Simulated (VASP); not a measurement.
# Adsorption sites of CO on Ir(111), part 2 of 7

Where does CO sit on Ir(111), and how strongly does it bind?

VASP 6.6.1, plane waves and PAW; the level of theory is named at each step.

So far. Step 3 (The bulk reference, job self-consistent run, k-mesh …): The run ends at a pressure of -0.13 GPa.

### Step 4. Relaxing the slab

Level of this step: PBEsol; plane waves and PAW (Ir) (VASP).

System of this step: Ir(111). The cell holds 12 atoms: 12 Ir. Cell: a = 5.421 Å, b = 5.421 Å, c = 19.426 Å, α = 90.0°, β = 90.0°, γ = 60.0°. It derives from Ir. 3 layers of fcc Ir, cut at this functional's lattice. Vacuum lies along c.

The free atoms relax, while those held by selective dynamics keep their cut positions.

File INCAR:

```
SYSTEM = Ir
PREC = Normal
ENCUT = 440
EDIFF = 1E-05
NELM = 120
ISMEAR = 1
SIGMA = 0.15
LREAL = .FALSE.
ALGO = Fast
GGA = PS
NBANDS = 66
LASPH = .TRUE.
LORBIT = 11
LWAVE = .FALSE.
LCHARG = .FALSE.
KPAR = 4
IBRION = 2
NSW = 40
ISIF = 2
EDIFFG = -0.03
POTIM = 0.4
MAXMIX = 40
IDIPOL = 3
LDIPOL = .TRUE.
DIPOL = 0.5 0.5 0.5
```

File POSCAR:

```
Ir
1.0
    5.4212477360      0.0000000000      0.0000000000
    2.7106238680      4.6949382596      0.0000000000
    0.0000000000      0.0000000000     19.4264302408
Ir
12
Selective dynamics
Direct
    0.1666666700      0.1666666700      0.3860719600  F F F
    0.6666666700      0.1666666700      0.3860719600  F F F
    0.1666666700      0.6666666700      0.3860719600  F F F
    0.6666666700      0.6666666700      0.3860719600  F F F
    0.8333333300      0.3333333300      0.5000000000  T T T
    0.3333333300      0.3333333300      0.5000000000  T T T
    0.8333333300      0.8333333300      0.5000000000  T T T
    0.3333333300      0.8333333300      0.5000000000  T T T
    0.0000000000      0.0000000000      0.6139280400  T T T
    0.5000000000      0.0000000000      0.6139280400  T T T
    0.0000000000      0.5000000000      0.6139280400  T T T
    0.5000000000      0.5000000000      0.6139280400  T T T
```

File KPOINTS:

```
Automatic mesh
0
Gamma
6 6 1
0 0 0
```

The projector-augmented-wave data sets are Ir (PBE family, release 64).

The run is started by

```console
$ mpirun -np 4 vasp_std
```

The program printed:

```text
[banner, memory and clock lines left out]
running    4 mpi-ranks, on    1 nodes
 distrk:  each k-point on    1 cores,    4 groups
 distr:  one band on    1 cores,    1 groups

 POSCAR found type information on POSCAR Ir
 POSCAR found :  1 types and      12 ions
 [... a notice as in an earlier step ...]

 LDA part: xc-table for (Slater+PW92), standard interpolation
 POSCAR, INCAR and KPOINTS ok, starting setup
 FFT: planning ... GRIDC
 FFT: planning ... GRID_SOFT
 FFT: planning ... GRID
 WAVECAR not read
 entering main loop
       N       E                     dE             d eps       ncg     rms          rms(c)
DAV:   1     0.964382852673E+03    0.96438E+03   -0.40097E+04   924   0.123E+03
DAV:   2    -0.712525881954E+01   -0.97151E+03   -0.90808E+03   962   0.410E+02
DAV:   3    -0.108917286902E+03   -0.10179E+03   -0.93496E+02  1216   0.118E+02
DAV:   4    -0.116326484288E+03   -0.74092E+01   -0.67836E+01  1294   0.317E+01
DAV:   5    -0.116695951378E+03   -0.36947E+00   -0.34797E+00  1376   0.560E+00    0.463E+01
RMM:   6    -0.109886804646E+03    0.68091E+01   -0.12667E+01   933   0.218E+01    0.186E+01
RMM:   7    -0.111368850915E+03   -0.14820E+01   -0.15902E+01   956   0.157E+01    0.134E+01
RMM:   8    -0.109067923400E+03    0.23009E+01   -0.43504E+00   955   0.116E+01    0.451E+00
RMM:   9    -0.109785925124E+03   -0.71800E+00   -0.13270E+00  1066   0.361E+00    0.870E+00
RMM:  10    -0.109110666298E+03    0.67526E+00   -0.36751E-01   989   0.235E+00    0.245E+00
RMM:  11    -0.109041721433E+03    0.68945E-01   -0.17681E-01   951   0.256E+00    0.628E-01
RMM:  12    -0.109047791774E+03   -0.60703E-02   -0.69679E-02  1092   0.958E-01    0.646E-01
RMM:  13    -0.109045620438E+03    0.21713E-02   -0.22738E-02  1005   0.707E-01    0.175E-01
RMM:  14    -0.109045947185E+03   -0.32675E-03   -0.82555E-03  1125   0.364E-01    0.680E-02
RMM:  15    -0.109046037784E+03   -0.90599E-04   -0.20239E-03  1156   0.105E-01    0.757E-02
RMM:  16    -0.109046028698E+03    0.90858E-05   -0.47457E-04  1194   0.626E-02    0.413E-02
RMM:  17    -0.109046040283E+03   -0.11585E-04   -0.11331E-04   893   0.308E-02    0.287E-02
RMM:  18    -0.109046064151E+03   -0.23868E-04   -0.41327E-05   663   0.212E-02    0.818E-03
RMM:  19    -0.109046094645E+03   -0.30494E-04   -0.14649E-05   556   0.133E-02    0.117E-02
RMM:  20    -0.109046106512E+03   -0.11868E-04   -0.64759E-06   532   0.113E-02    0.328E-03
RMM:  21    -0.109046125144E+03   -0.18632E-04   -0.52818E-06   531   0.106E-02    0.752E-03
RMM:  22    -0.109046150166E+03   -0.25022E-04   -0.78529E-06   539   0.147E-02    0.543E-03
RMM:  23    -0.109046162627E+03   -0.12461E-04   -0.24740E-06   524   0.816E-03    0.221E-03
RMM:  24    -0.109046174255E+03   -0.11628E-04   -0.13217E-06   270   0.392E-03    0.348E-03
RMM:  25    -0.109046177841E+03   -0.35856E-05   -0.67373E-07   255   0.384E-03
   1 F= -.10904618E+03 E0= -.10904602E+03  d E =-.109046E+03
 curvature:   0.00 expect dE= 0.000E+00 dE for cont linesearch  0.000E+00
 trial: gam= 0.00000 g(F)=  0.830E-01 g(S)=  0.000E+00 ort = 0.000E+00 (trialstep = 0.100E+01)
 search vector abs. value=  0.830E-01
 bond charge predicted
       N       E                     dE             d eps       ncg     rms          rms(c)
DAV:   1    -0.109098579879E+03   -0.52406E-01   -0.13977E+01   932   0.116E+01    0.800E-01
RMM:   2    -0.109111153201E+03   -0.12573E-01   -0.15450E-01   926   0.238E+00    0.718E-01
RMM:   3    -0.109113857725E+03   -0.27045E-02   -0.53517E-02  1112   0.996E-01    0.638E-01
RMM:   4    -0.109114396665E+03   -0.53894E-03   -0.83706E-03   942   0.433E-01    0.371E-01
RMM:   5    -0.109114009004E+03    0.38766E-03   -0.47361E-03   963   0.288E-01    0.468E-01
RMM:   6    -0.109113543262E+03    0.46574E-03   -0.12573E-03  1004   0.162E-01    0.386E-01
RMM:   7    -0.109113774342E+03   -0.23108E-03   -0.57998E-04   991   0.102E-01    0.269E-01
RMM:   8    -0.109113808768E+03   -0.34426E-04   -0.21674E-04  1075   0.616E-02    0.198E-01
RMM:   9    -0.109113833339E+03   -0.24570E-04   -0.62047E-05   833   0.359E-02    0.153E-01
RMM:  10    -0.109113834399E+03   -0.10600E-05   -0.41793E-05   696   0.203E-02
   2 F= -.10911383E+03 E0= -.10911311E+03  d E =-.676566E-01
[...]
3 F= -.10915139E+03 E0= -.10915028E+03  d E =-.105217E+00
[...]
4 F= -.10920154E+03 E0= -.10920062E+03  d E =-.501411E-01
 trial-energy change:   -0.050141  1 .order   -0.049903   -0.060975   -0.038832
 step:   2.4357(harm=  2.6726)  dis= 0.00000  next Energy=  -109.231663 (dE=-0.803E-01)
 bond charge predicted
       N       E                     dE             d eps       ncg     rms          rms(c)
DAV:   1    -0.109181582202E+03    0.19951E-01   -0.37482E+01   924   0.193E+01    0.867E-01
RMM:   2    -0.109218525199E+03   -0.36943E-01   -0.37242E-01   931   0.433E+00    0.281E-01
RMM:   3    -0.109229502831E+03   -0.10978E-01   -0.11418E-01   966   0.150E+00    0.161E-01
RMM:   4    -0.109232269149E+03   -0.27663E-02   -0.31309E-02  1289   0.695E-01    0.165E-01
RMM:   5    -0.109232450315E+03   -0.18117E-03   -0.11768E-03   999   0.107E-01    0.104E-01
RMM:   6    -0.109232577301E+03   -0.12699E-03   -0.53925E-04   991   0.753E-02    0.357E-02
RMM:   7    -0.109232542906E+03    0.34394E-04   -0.17114E-04   968   0.524E-02    0.324E-02
RMM:   8    -0.109232553387E+03   -0.10481E-04   -0.63432E-05   756   0.312E-02    0.204E-02
RMM:   9    -0.109232555104E+03   -0.17169E-05   -0.12890E-05   530   0.195E-02
   5 F= -.10923256E+03 E0= -.10923207E+03  d E =-.811602E-01
 curvature:  -2.28 expect dE=-0.503E-04 dE for cont linesearch -0.290E-04
 trial: gam=-0.00252 g(F)=  0.220E-04 g(S)=  0.000E+00 ort = 0.118E-02 (trialstep = 0.126E+01)
 search vector abs. value=  0.168E-04
 reached required accuracy - stopping structural energy minimisation
```

Run time: 3.6 min. Hardware: 4 MPI ranks of AMD EPYC 7R43, shared host; peak memory 1.4 GiB; 14 min of CPU time.

From OUTCAR (step 4):

```text
  LATTYP: Found a hexagonal cell.
 ALAT       =     5.4212477360
 C/A-ratio  =     3.5833872914

 Subroutine GETGRP returns: Found 12 space group operations
 (whereof  6 operations were pure point group operations)

The static configuration has the point symmetry C_3v.
 The point group associated with its full space group is D_3d.

 Found      7 irreducible k-points:

   k-points           NKPTS =      7   k-points in BZ     NKDIM =      7   number of bands    NBANDS=     66

   dimension x,y,z NGX =    28 NGY =   28 NGZ =  100
   dimension x,y,z NGXF=    56 NGYF=   56 NGZF=  200

   ENCUT  =  440.0 eV  32.34 Ry    5.69 a.u.   9.27  9.27 33.23*2*pi/ulx,y,z

   NELECT =     108.0000    total number of electrons

 dipolmoment           0.000000      0.000000     -0.000315 electrons x Angstroem

 E-fermi :  -0.0838

 k-point     1 :       0.0000    0.0000    0.0000
  band No.  band energies     occupation
    ...
     42      -1.2818      2.00000
     43      -1.2250      2.00000
     44      -1.2250      2.00000
     45      -0.4466      2.00330
     46      -0.4466      2.00330
     47       0.2036     -0.02076
     48       0.2935     -0.00216
     49       0.2935     -0.00216
     50       0.2935     -0.00216
     51       0.4726     -0.00000
    ...

 k-point     2 :       0.1667    0.0000    0.0000
  band No.  band energies     occupation
    ...
     45      -0.8009      2.00000
     46      -0.5595      2.00007
     47      -0.5595      2.00007
     48      -0.4188      2.00702
     49      -0.3391      2.03695
     50       0.1345     -0.05916
     51       0.1345     -0.05916
     52       0.1906     -0.02665
     53       0.2391     -0.00946
     54       0.2534     -0.00661
    ...

  Total      -13.9387460    -13.9387460     -0.3206345      0.0000000      0.0000000      0.0000000
  in kB      -45.1660536    -45.1660536     -1.0389598      0.0000000      0.0000000      0.0000000
  external PRESSURE =     -30.4570223 kB  Pullay stress =       0.0000000 kB

  energy-cutoff  :      440.00
  volume of cell :      494.45
      direct lattice vectors                 reciprocal lattice vectors
     5.421247736  0.000000000  0.000000000     0.184459381 -0.106497673  0.000000000
     2.710623868  4.694938260  0.000000000     0.000000000  0.212995346  0.000000000
     0.000000000  0.000000000 19.426430241     0.000000000  0.000000000  0.051476261

 POSITION                                       TOTAL-FORCE (eV/Angst)
 -----------------------------------------------------------------------------------
      1.35531      0.78249      7.50000        -0.000000      0.000000      0.013566
      4.06594      0.78249      7.50000        -0.000000      0.000000      0.013566
      2.71062      3.12996      7.50000        -0.000000      0.000000      0.013566
      5.42125      3.12996      7.50000        -0.000000     -0.000000      0.013566
      5.42125      1.56498      9.65340         0.000000     -0.000000     -0.001751
      2.71062      1.56498      9.65340         0.000000      0.000000     -0.001751
      6.77656      3.91245      9.65340        -0.000000     -0.000000     -0.001751
      4.06594      3.91245      9.65340         0.000000     -0.000000     -0.001751
      0.00000      0.00000     11.80661        -0.000000      0.000000     -0.011815
      2.71062      0.00000     11.80661        -0.000000      0.000000     -0.011815
      1.35531      2.34747     11.80661         0.000000      0.000000     -0.011815
      4.06594      2.34747     11.80661        -0.000000     -0.000000     -0.011815
 -----------------------------------------------------------------------------------
    total drift:                               -0.000000     -0.000000     -0.005944

  FREE ENERGIE OF THE ION-ELECTRON SYSTEM (eV)
  ---------------------------------------------------
  free  energy   TOTEN  =      -109.2325551044 eV

  energy  without entropy=     -109.2310901273  energy(sigma->0) =     -109.23206678

 vacuum level on the upper side and lower side of the slab         5.343         5.345

 total charge
# of ion       s       p       d       tot
------------------------------------------
    1        0.673   0.604   6.923   8.200
    2        0.673   0.604   6.923   8.200
    3        0.673   0.604   6.923   8.200
    4        0.673   0.604   6.923   8.200
    5        0.677   0.766   6.986   8.429
    6        0.677   0.766   6.986   8.429
    7        0.677   0.766   6.986   8.429
    8        0.677   0.766   6.986   8.429
    9        0.673   0.604   6.923   8.200
   10        0.673   0.604   6.923   8.200
   11        0.673   0.604   6.923   8.200
   12        0.673   0.604   6.923   8.200
--------------------------------------------------
tot          8.091   7.894  83.330  99.314

[... 1 part as in an earlier step ...]

[... 7 further parts left out ...]
```

The run keeps the 6 symmetry operations of its start, so it cannot find a distortion of lower symmetry.

Step by step:

```csv
step,energy less that of the first step (eV),largest force (eV/Å)
1,0.0000,0.7332
2,-0.0677,0.4555
3,-0.1052,0.6361
4,-0.1554,0.4024
5,-0.1864,0.0118
```

The atoms that moved most (Å):

```csv
atom,dx,dy,dz,length
Ir9,0.000,0.000,-0.120,0.120
Ir10,0.000,0.000,-0.120,0.120
Ir11,0.000,0.000,-0.120,0.120
Ir12,0.000,0.000,-0.120,0.120
Ir5,0.000,0.000,-0.060,0.060
Ir6,0.000,0.000,-0.060,0.060
Ir7,0.000,0.000,-0.060,0.060
Ir8,0.000,0.000,-0.060,0.060
```

The relaxed structure:

```cif
data_structure
_symmetry_space_group_name_H-M 'P 1'
_symmetry_Int_Tables_number 1
_cell_length_a 5.4212
_cell_length_b 5.4212
_cell_length_c 19.4264
_cell_angle_alpha 90.000
_cell_angle_beta 90.000
_cell_angle_gamma 60.000
_cell_volume 494.45
loop_
_atom_site_label
_atom_site_type_symbol
_atom_site_fract_x
_atom_site_fract_y
_atom_site_fract_z
_atom_site_occupancy
Ir1 Ir 0.16667 0.16667 0.38607 1
Ir2 Ir 0.66667 0.16667 0.38607 1
Ir3 Ir 0.16667 0.66667 0.38607 1
Ir4 Ir 0.66667 0.66667 0.38607 1
Ir5 Ir 0.83333 0.33333 0.49692 1
Ir6 Ir 0.33333 0.33333 0.49692 1
Ir7 Ir 0.83333 0.83333 0.49692 1
Ir8 Ir 0.33333 0.83333 0.49692 1
Ir9 Ir 0.00000 0.00000 0.60776 1
Ir10 Ir 0.50000 0.00000 0.60776 1
Ir11 Ir 0.00000 0.50000 0.60776 1
Ir12 Ir 0.50000 0.50000 0.60776 1
```

This step gave:

- electronic cycles: 66
- electrons: 108
- free energy (TOTEN): -109.2326 eV
- energy at zero smearing: -109.2321 eV
- Fermi energy: -0.0838 eV
- dipole moment: 0, 0, -3.15e-4 e·Å

The run ended after 5 ionic steps, 0.186 eV below its first step, once the forces on the free atoms met EDIFFG = -0.03.

(Part 2 of 7 ends here.)

[Lines on the potential files, build, host, timing and source positions are cut from VASP's logs without a mark.]

[Logs are printed without paths, hosts, clocks, repeated set-up lines and the standing remarks that a program may print on its own settings, such as how far it seeks lower states.]

[Hosts, paths, dates, database ids (printed as entryN), source tags and the programs' standing remarks are cut or masked in the printed files.]

[Runs that stopped without an error message from VASP are left out.]

[In band tables of VASP the shares of atoms and orbitals are scaled to a sum of 1 inside the atoms' spheres.]
